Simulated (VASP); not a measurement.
These are PBE GGA, VASP's PBE PAW potentials (set 64) (plane waves; VASP) values and carry that method's errors.

The input files of a VASP run:

### KPOINTS
```
Regular mesh
0
Gamma
 14 14 14
0 0 0
```

**INCAR**
```
SYSTEM = Al
PREC = Accurate
ENCUT = 480
EDIFF = 1E-7
NELM = 100
ALGO = Normal
LREAL = .FALSE.
LASPH = .TRUE.
ISMEAR = 1
SIGMA = 0.1
GGA = PE
LWAVE = .FALSE.
LCHARG = .FALSE.
ISIF = 2
```

POSCAR:
```
Al
1
   -0.0403543555     2.0177177771     2.0177177771
    1.9773634215     0.0000000000     1.9773634215
    2.0177177771     2.0177177771    -0.0403543555
Al
1
Direct
  0.0000000000   0.0000000000   0.0000000000
```

POTCAR, in this order: Al (PBE.64 set). Program: vasp_std.

Output of the run:

File OSZICAR:
```
       N       E                     dE             d eps       ncg     rms          rms(c)
DAV:   1    -0.183878179759E+01   -0.18388E+01   -0.81467E+02  4615   0.302E+02
DAV:   2    -0.374304543566E+01   -0.19043E+01   -0.17511E+01  5530   0.288E+01
DAV:   3    -0.376033341237E+01   -0.17288E-01   -0.17272E-01  5540   0.314E+00
DAV:   4    -0.376039178360E+01   -0.58371E-04   -0.58371E-04  5710   0.176E-01
DAV:   5    -0.376039212825E+01   -0.34464E-06   -0.34514E-06  5710   0.113E-02    0.132E+00
DAV:   6    -0.374716482370E+01    0.13227E-01   -0.16503E-03  5040   0.309E-01    0.766E-01
DAV:   7    -0.373753461240E+01    0.96302E-02   -0.49439E-03  4860   0.499E-01    0.146E-01
DAV:   8    -0.373753009652E+01    0.45159E-05   -0.25138E-05  5420   0.532E-02    0.733E-03
DAV:   9    -0.373752857259E+01    0.15239E-05   -0.10064E-06  5350   0.695E-03    0.122E-03
DAV:  10    -0.373752819979E+01    0.37280E-06   -0.64087E-09  4370   0.831E-04    0.811E-04
DAV:  11    -0.373752813190E+01    0.67887E-07   -0.32693E-10  2765   0.168E-04
   1 F= -.37375281E+01 E0= -.37374243E+01  d E =-.311464E-03
```

File OUTCAR:
```
------------------------ aborting loop because EDIFF is reached ----------------------------------------
  FORCE on cell =-STRESS in cart. coord.  units (eV):
  Direction    XX          YY          ZZ          XY          YZ          ZX
  --------------------------------------------------------------------------------------
  Total        0.0205599      0.0404322      0.0205599      0.0000000      0.0000000      0.0509954
  in kB        2.0058338      3.9445751      2.0058338      0.0000000      0.0000000      4.9751290
  external PRESSURE =       2.6520809 kB  Pullay stress =       0.0000000 kB
  volume of cell :       16.42
      direct lattice vectors                 reciprocal lattice vectors
    -0.040354356  2.017717777  2.017717777    -0.242945809  0.247804726  0.242945809
     1.977363421  0.000000000  1.977363421     0.252861965 -0.247804726  0.252861965
     2.017717777  2.017717777 -0.040354356     0.242945809  0.247804726 -0.242945809
 POSITION                                       TOTAL-FORCE (eV/Angst)
 -----------------------------------------------------------------------------------
      0.00000      0.00000      0.00000         0.000000      0.000000     -0.000000
 -----------------------------------------------------------------------------------
    total drift:                               -0.000000     -0.000000      0.000000
  FREE ENERGIE OF THE ION-ELECTRON SYSTEM (eV)
  ---------------------------------------------------
  free  energy   TOTEN  =        -3.7375281319 eV

  energy  without entropy=       -3.7372166683  energy(sigma->0) =       -3.73742431
```
(Selected blocks of OUTCAR.)

The compound is Al in the fcc structure. This cell was strained or had an atom moved on purpose.
